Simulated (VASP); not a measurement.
# NaLaS2 (P1) in VASP: single point with r2SCAN

Aim: the single point of NaLaS2 with r2SCAN.

Program: VASP 6.6.1. These are calculated values, not measurements. Logs are shortened: lines on timing, memory, paths and dates and some standing lists are left out, and cuts for length are marked.

## Step 1: The cell of the first run

The typed cell holds 4 atoms: a = 4.147 Å, b = 4.214 Å, c = 7.427 Å, α = 74.26°, β = 104.61°, γ = 121.93°.

## Step 2: Single point, r2SCAN

Input file POSCAR:

```
NaLaS2
1.0
    4.1450650000     -0.0898180000      0.0738960000
   -2.1503180000      3.6243470000     -0.0352550000
   -1.9724670000      1.2413880000      7.0513340000
S La Na
2 1 1
Direct
    0.2665780000      0.7743020000      0.7974730000
    0.7536650000      0.2288680000      0.2245470000
    0.9878650000      0.0024680000      0.0023680000
    0.5303960000      0.4831860000      0.5078400000
```

Input file INCAR.step1:

```
SYSTEM = NaLaS2
  ALGO = Normal
  EDIFF = 1E-5
  ENCUT = 550
  GGA = PE
  GGA_COMPAT = .False.
  ISMEAR = -1
  LASPH = .True.
  LCHARG = .False.
  LMAXMIX = 6
  LREAL = .False.
  LWAVE = .True.
  NBANDS = 23
  NELM = 200
  PREC = Accurate
  SIGMA = 0.1
```

Input file INCAR.step2:

```
SYSTEM = NaLaS2
  ALGO = Normal
  EDIFF = 1E-6
  ENCUT = 550
  GGA_COMPAT = .False.
  ISIF = 2
  ISMEAR = -1
  ISTART = 1
  LASPH = .True.
  LCHARG = .False.
  LMAXMIX = 6
  LMIXTAU = .True.
  LREAL = .False.
  LWAVE = .False.
  METAGGA = R2SCAN
  NBANDS = 23
  NELM = 200
  PREC = Accurate
  SIGMA = 0.1
```

Input file KPOINTS:

```
Automatic mesh
0
Gamma
  5 5 3
  0.5 0.5 0
```

Potentials or basis: VASP PAW PBE potentials, release 64 (S, La, Na_pv).

Run with:

```console
cat potpaw_PBE.64/S/POTCAR potpaw_PBE.64/La/POTCAR potpaw_PBE.64/Na_pv/POTCAR > POTCAR
cp INCAR.step1 INCAR
mpirun -np 1 vasp_std > vasp.out
cp INCAR.step2 INCAR
mpirun -np 1 vasp_std > vasp.out
```

OUTCAR:

```text
SYSTEM = NaLaS2
   EDIFF = 1E-6
   ENCUT = 550
   ISIF = 2
   ISMEAR = -1
   ISTART = 1
   LASPH = .True.
   LREAL = .False.
   METAGGA = R2SCAN
   NELM = 200
   PREC = Accurate

 ion  position               nearest neighbor table
   1  0.267  0.774  0.797-   3 2.73   3 2.76   3 2.91
   2  0.754  0.229  0.225-   3 2.69   3 2.95   3 2.97
   3  0.988  0.002  0.002-   2 2.69   1 2.73   1 2.76   1 2.91   2 2.95   2 2.97
   4  0.530  0.483  0.508-

  LATTYP: Found a triclinic cell.
 ALAT       =     4.2143803332
 B/A-ratio  =     0.9630702064
 C/A-ratio  =     1.7621820393
 COS(alpha) =     0.0240731535
 COS(beta)  =     0.2713280519
 COS(gamma) =     0.4980772494

  Lattice vectors:

 A1 = (   2.1503180000,  -3.6243470000,   0.0352550000)
 A2 = (  -1.9947470000,  -3.5345290000,  -0.0386410000)
 A3 = (   1.9724670000,  -1.2413880000,  -7.0513340000)

Analysis of symmetry for initial positions (statically):
=====================================================================
 Subroutine PRICEL returns:
 Original cell was already a primitive cell.

 Routine SETGRP: Setting up the symmetry group for a
 triclinic supercell.

 Subroutine GETGRP returns: Found  1 space group operations
 (whereof  1 operations were pure point group operations)
 out of a pool of  2 trial point group operations.

The static configuration has the point symmetry C_1 .

Analysis of symmetry for dynamics (positions and initial velocities):
=====================================================================
 Subroutine PRICEL returns:
 Original cell was already a primitive cell.

 Routine SETGRP: Setting up the symmetry group for a
 triclinic supercell.

 Subroutine GETGRP returns: Found  1 space group operations
 (whereof  1 operations were pure point group operations)
 out of a pool of  2 trial point group operations.

The dynamic configuration has the point symmetry C_1 .

 Subroutine INISYM returns: Found  1 space group operations
 (whereof  1 operations are pure point group operations),
 and found     1 'primitive' translations

----------------------------------------------------------------------------------------

                                     Primitive cell

  volume of cell :     105.0776

  direct lattice vectors                    reciprocal lattice vectors
     4.145065000 -0.089818000  0.073896000     0.243631854  0.144960983  0.042630652
    -2.150318000  3.624347000 -0.035255000     0.006900333  0.279545783 -0.047283833
    -1.972467000  1.241388000  7.051334000    -0.002518693 -0.000121488  0.141133972

  length of vectors
     4.146696486  4.214380333  7.426505330     0.286683692  0.283600459  0.141156497

  position of ions in fractional coordinates (direct lattice)
     0.266578000  0.774302000  0.797473000
     0.753665000  0.228868000  0.224547000
     0.987865000  0.002468000  0.002368000
     0.530396000  0.483186000  0.507840000

  ion indices of the primitive-cell ions
   primitive index   ion index
                 1           1
                 2           2
                 3           3
                 4           4

----------------------------------------------------------------------------------------

 KPOINTS: Automatic mesh

Automatic generation of k-mesh.
 Grid dimensions read from file:
 generate k-points for:    5    5    3

 Generating k-lattice:

  Cartesian coordinates                     Fractional coordinates (reciprocal lattice)
     0.048726371  0.028992197  0.008526130     0.200000000 -0.000000000 -0.000000000
     0.001380067  0.055909157 -0.009456767    -0.000000000  0.200000000 -0.000000000
    -0.000839564 -0.000040496  0.047044657     0.000000000  0.000000000  0.333333333

  Length of vectors
     0.057336738  0.056720092  0.047052166

  Shift w.r.t. Gamma in fractional coordinates (k-lattice)
     0.500000000  0.500000000  0.000000000

 Subroutine IBZKPT returns following result:
 ===========================================

 Found     38 irreducible k-points:

 Following reciprocal coordinates:
            Coordinates               Weight
  0.100000  0.100000  0.000000      2.000000
  0.300000  0.100000  0.000000      2.000000
  0.500000  0.100000  0.000000      2.000000
 -0.300000  0.100000  0.000000      2.000000
 -0.100000  0.100000 -0.000000      2.000000
  0.100000  0.300000 -0.000000      2.000000
[... 16 lines left out ...]
 -0.100000  0.300000  0.333333      2.000000
  0.100000  0.500000  0.333333      2.000000
 [... further k-points ...]
   k-points           NKPTS =     38   k-points in BZ     NKDIM =     38   number of bands    NBANDS=     23
   number of dos      NEDOS =    301   number of ions     NIONS =      4
   total plane-waves  NPLWV =  61440
   dimension x,y,z NGX =    32 NGY =   32 NGZ =   60
   dimension x,y,z NGXF=    64 NGYF=   64 NGZF=  120
   ions per type =               2   1   1
   NGX,Y,Z   is equivalent  to a cutoff of  12.83, 12.62, 13.43 a.u.
   NGXF,Y,Z  is equivalent  to a cutoff of  25.66, 25.25, 26.86 a.u.
 SYSTEM =  NaLaS2
   PREC   = accura    normal or accurate (medium, high low for compatibility)
   ISTART =      1    job   : 0-new  1-cont  2-samecut
   ICHARG =      0    charge: 1-file 2-atom 10-const
   ISPIN  =      1    spin polarized calculation?
   LNONCOLLINEAR =      F non collinear calculations
   LSORBIT =      F    spin-orbit coupling
   LASPH  =      T    aspherical Exc in radial PAW
   ENCUT  =  550.0 eV  40.42 Ry    6.36 a.u.   7.93  8.06 14.20*2*pi/ulx,y,z
   NELM   =    200;   NELMIN=  2; NELMDL=  0     # of ELM steps
   EDIFF  = 0.1E-05   stopping-criterion for ELM
   LREAL  =      F    real-space projection
   EDIFFG = 0.1E-04   stopping-criterion for IOM
   NSW    =      0    number of steps for IOM
   IBRION =     -1    ionic relax: 0-MD 1-quasi-New 2-CG
   NFREE  =      0    steps in history (QN), initial steepest desc. (CG)
   ISIF   =      2    stress and relaxation
   ISYM   =      2    0-nonsym 1-usesym 2-fastsym
   POTIM  = 0.5000    time-step for ionic-motion
   TEBEG  =    0.0;   TEEND  =   0.0 temperature during run
   PSTRESS=    0.0 pullay stress
   NELECT =      30.0000    total number of electrons
   NUPDOWN=      -1.0000    fix difference up-down
   EMIN   =  10.00;   EMAX   =-10.00  energy-range for DOS
   EFERMI =   0.00;   METHOD = LEGACY
   ISMEAR =    -1;   SIGMA  =   0.10  broadening in eV -4-tet -1-fermi 0-gaus
   EFERMI_NEDOS =   21; number of points for ismear=-14 and -15
   IALGO  =     38    algorithm
   IMIX   =      4    mixing-type and parameters
     AMIX     =   0.40;   BMIX     =  1.00
     AMIX_MAG =   1.60;   BMIX_MAG =  1.00
  volume/ion in A,a.u.               =      26.27       177.27
  Fermi-wavevector in a.u.,A,eV,Ry     =   1.077983  2.037092 15.810612  1.162047
  Thomas-Fermi vector in A             =   2.213909
   LORBIT       =      0    0 simple, 1 ext, 2 COOP (PROOUT), +10 PAW based schemes
   METAGGA = R2SCAN    functional components
   LHFCALC =     F    Hartree Fock is set to
   AEXX    =    0.0000 exact exchange contribution
   IVDW    =     0    specifies the selected vdW correction
   LEPSILON=     F    determine dielectric tensor
   LRPA    =     F    only Hartree local field effects (RPA)
 non-spin polarized calculation
  energy-cutoff  :      550.00
  volume of cell :      105.08
 maximum number of plane-waves:      3098
   NGX = 15   NGY = 17   NGZ = 29

 number of electron      29.9999994 magnetization

 Free energy of the ion-electron system (eV)
  ---------------------------------------------------
  ext. energy  EPLUGINS =         0.00000000
  ---------------------------------------------------
  free energy    TOTEN  =       -57.47106552 eV

  energy without entropy =      -57.47106524  energy(sigma->0) =      -57.47106538

 E-fermi :   4.2883     XC(G=0):  -9.1273

 val. band max:        2.7020454283   @ k =  -0.1000   0.1000  -0.0000
 cond. band min:       5.5788315377   @ k =   0.5000   0.5000  -0.0000
 fundamental gap:      2.8767861093
 Fermi energy:         4.2882792122

 k-point     1 :       0.1000    0.1000    0.0000
  band No.  band energies     occupation
      1     -28.8821      2.00000
      2     -20.7547      2.00000
      3     -20.7462      2.00000
      4     -20.7323      2.00000
      5     -12.7035      2.00000
      6     -12.3078      2.00000
[... 15 lines left out ...]
     22       7.7966      0.00000
     23       7.8928      0.00000

 k-point     2 :       0.3000    0.1000    0.0000
  band No.  band energies     occupation
      1     -28.8469      2.00000
      2     -20.7594      2.00000
      3     -20.7480      2.00000
      4     -20.7312      2.00000
      5     -12.8589      2.00000
      6     -12.4924      2.00000
[... 15 lines left out ...]
     22       7.7812      0.00000
     23       8.0460      0.00000

 k-point     3 :       0.5000    0.1000    0.0000
  band No.  band energies     occupation
      1     -28.8363      2.00000
      2     -20.7611      2.00000
      3     -20.7479      2.00000
      4     -20.7310      2.00000
      5     -13.0355      2.00000
      6     -12.3733      2.00000
[... 15 lines left out ...]
     22       7.7859      0.00000
     23       8.0399      0.00000
[... 495 lines left out ...]
 k-point    23 :      -0.1000    0.3000    0.3333
  band No.  band energies     occupation
      1     -28.8686      2.00000
      2     -20.7547      2.00000
      3     -20.7484      2.00000
      4     -20.7320      2.00000
      5     -12.7285      2.00000
      6     -12.4349      2.00000
[... 15 lines left out ...]
     22       7.8146      0.00000
     23       8.0044      0.00000

 k-point    24 :       0.1000    0.5000    0.3333
  band No.  band energies     occupation
      1     -28.8419      2.00000
      2     -20.7564      2.00000
      3     -20.7520      2.00000
      4     -20.7311      2.00000
      5     -12.9719      2.00000
      6     -12.3619      2.00000
[... 15 lines left out ...]
     22       7.8488      0.00000
     23       8.0501      0.00000

 [... further k-points ...]

------------------------ aborting loop because EDIFF is reached ----------------------------------------

  FORCE on cell =-STRESS in cart. coord.  units (eV):
  Direction    XX          YY          ZZ          XY          YZ          ZX
  --------------------------------------------------------------------------------------
  -------------------------------------------------------------------------------------
  Total        3.7838450      1.6176405      0.5174607     -0.1832673      1.6972144     -1.9888699
  in kB       57.6944243     24.6650794      7.8900154     -2.7943795     25.8783885    -30.3254238
  external PRESSURE =      30.0831730 kB  Pullay stress =       0.0000000 kB

 VOLUME and BASIS-vectors are now :
 -----------------------------------------------------------------------------
  energy-cutoff  :      550.00
  volume of cell :      105.08
      direct lattice vectors                 reciprocal lattice vectors
     4.145065000 -0.089818000  0.073896000     0.243631854  0.144960983  0.042630652
    -2.150318000  3.624347000 -0.035255000     0.006900333  0.279545783 -0.047283833
    -1.972467000  1.241388000  7.051334000    -0.002518693 -0.000121488  0.141133972

 POSITION                                       TOTAL-FORCE (eV/Angst)
 -----------------------------------------------------------------------------------
     -2.13300      3.77237      5.61565         0.417581     -0.667729     -1.292605
      2.18894      1.04055      1.63098        -0.840643      0.614371      0.918054
      4.08479     -0.07684      0.08961         0.456008      0.025496      0.489597
      0.15782      2.33402      3.60311        -0.032946      0.027862     -0.115045
 -----------------------------------------------------------------------------------
    total drift:                                0.004357      0.001314      0.004824

  FREE ENERGIE OF THE ION-ELECTRON SYSTEM (eV)
  ---------------------------------------------------
  free  energy   TOTEN  =       -57.4710655170 eV

  energy  without entropy=      -57.4710652367  energy(sigma->0) =      -57.47106538
```

Wall time 5.9 min (1 thread of Intel Xeon 8481C, shared host); peak memory 0.33 GiB.

What came out:

- Free energy: -57.4711 eV
- Pressure: 3.0 GPa
- Largest force: 1.514 eV/Å
- Band gap on the k mesh: 2.88 eV (least direct gap 3.06 eV)

Forces in eV/Å, atoms in the order of the input:
```
S    0.418 -0.668 -1.293
S   -0.841  0.614  0.918
La   0.456  0.025  0.490
Na  -0.033  0.028 -0.115
```

Stress tensor (GPa, compression positive):
```
 5.77 -0.28 -3.03
-0.28  2.47  2.59
-3.03  2.59  0.79
```

Levels at points of the mesh, in eV from the valence-band top:
| k point | band 12 | band 13 | band 14 | band 15 | band 16 | band 17 | band 18 | band 19 |
| --- | --- | --- | --- | --- | --- | --- | --- | --- |
| (0.50, 0.50, 0.00) | -1.00 | -0.87 | -0.63 | -0.19 | 2.88 | 4.44 | 4.68 | 4.73 |

Caveat: the cell stands under pressure; the PAW data sets were made with another functional, which shifts forces and pressure a little; spin-orbit coupling is left out, which moves the levels of the heavy elements; a shifted mesh leaves out Γ, where band edges can lie. A k mesh can miss the band edges.
